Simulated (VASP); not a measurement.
Level of theory: r2SCAN meta-GGA, VASP's PBE PAW potentials (set 64) (plane waves; VASP 6.6.1).

Input for VASP

### KPOINTS
```
Automatic mesh
0
Gamma
7 7 7
0 0 0
```

### INCAR
```
! general
SYSTEM   =  HgS
PREC     =  Accurate
ENCUT    =  400   ! plane-wave cut-off (eV)
LREAL    =  .FALSE.
LASPH    =  .TRUE.   ! aspherical one-centre terms

! electronic loop
EDIFF    =  1E-6   ! SCF stop (eV)
NELM     =  100
ALGO     =  Normal   ! blocked Davidson
LMAXMIX  =  6   ! l cut-off of mixed one-centre charges
LMIXTAU  =  .TRUE.

! smearing
ISMEAR   =  0   ! Gaussian
SIGMA    =  0.05   ! width (eV)

! functional
METAGGA  =  R2SCAN

! ions
ISIF     =  2   ! forces and stress, cell fixed

! output
LWAVE    =  .FALSE.
LCHARG   =  .FALSE.
```

### POSCAR
```
HgS
1
    0.0000000000     2.8511480000     2.9933730000
    2.8499650000     0.0000000000     2.9933730000
    2.8499650000     2.8511480000     0.0000000000
Hg S
1 1
Direct
  0.0000000000   0.0000000000   0.0000000000
  0.2408790000   0.2591210000   0.2591210000
```

POTCAR, in this order: Hg S (PBE.64 set). Program: vasp_std.

Unless said otherwise, spin-orbit coupling is left out, though it shifts the bands of the heavy elements here.

### Question
Predict the energy per atom (σ→0), pressure, largest force, band gap (on the k-mesh).

### Answer

The energy per atom (σ→0) comes out as -28.839 eV/atom, the band gap (on the k-mesh) is 0.05 eV and the pressure comes out as 5.06 GPa. The largest force comes out as 0.171 eV/Å.

OSZICAR:
```
...
DAV:  13    -0.576718637508E+02    0.27935E-02   -0.65080E-03  2600   0.852E-01    0.507E-02
DAV:  14    -0.576768290518E+02   -0.49653E-02   -0.14702E-03  2600   0.423E-01    0.377E-02
DAV:  15    -0.576769365633E+02   -0.10751E-03   -0.29461E-05  3030   0.522E-02    0.305E-02
DAV:  16    -0.576770854770E+02   -0.14891E-03   -0.12324E-04  2610   0.111E-01    0.267E-02
DAV:  17    -0.576770955976E+02   -0.10121E-04   -0.22182E-05  2630   0.531E-02    0.130E-02
DAV:  18    -0.576770988014E+02   -0.32039E-05   -0.59932E-07  1990   0.966E-03    0.565E-03
DAV:  19    -0.576770984099E+02    0.39152E-06   -0.14501E-07  1370   0.321E-03
   1 F= -.57677098E+02 E0= -.57677035E+02  d E =-.127785E-03
```

The compound is HgS in the zinc blende structure, metacinnabar; cinnabar is the stable form. The cell is strained on purpose (the cubic cell's c axis is about 5% longer than a and b) and was not relaxed at this level, and atoms are displaced from their ideal sites. The gap, pressure and force belong to this distorted cell, not to ideal cubic HgS. The run is one of a series of settings (GGA removed, LMIXTAU = .TRUE., METAGGA = R2SCAN against the base run), some of them coarse on purpose.
